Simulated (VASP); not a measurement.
A convergence study with VASP on C (graphite): one setting is varied, all else stays as given below, so the limit is that of these other settings.

```
C
1.0
    1.23000    -2.13042     0.00000
    1.23000     2.13042     0.00000
    0.00000     0.00000     6.71000
C
4
Direct
  0.00000   0.00000   0.25000
  0.00000   0.00000   0.75000
  0.33333   0.66667   0.25000
  0.66667   0.33333   0.75000
```

Calculation: PBE GGA, VASP's PBE PAW potentials (set 64) (plane waves; VASP). The tightest run used: 700 eV cut-off, 24×24×8 Γ-centred mesh, tetrahedra with Blöchl corrections, potentials C.

```json
[
 {"setting": "4×4×1 mesh", "E (eV/atom)": "-9.2090", "pressure (GPa)": "3.32", "irreducible k-points": "4"},
 {"setting": "5×5×2 mesh", "E (eV/atom)": "-9.2084", "pressure (GPa)": "3.06", "irreducible k-points": "10"},
 {"setting": "7×7×2 mesh", "E (eV/atom)": "-9.2229", "pressure (GPa)": "2.91", "irreducible k-points": "16"}
]
```

Q: These are the cheaper rows. Estimate the results at 24×24×8 mesh, and how far the last row shown lies from them.

A: 
| quantity | tightest run | last row shown is off by |
|---|---|---|
| E (eV/atom) | -9.2176 | -0.0053 |
| pressure (GPa) | 2.97 | -0.06 |

The compound is C in the graphite structure. The cell was not relaxed at this level.
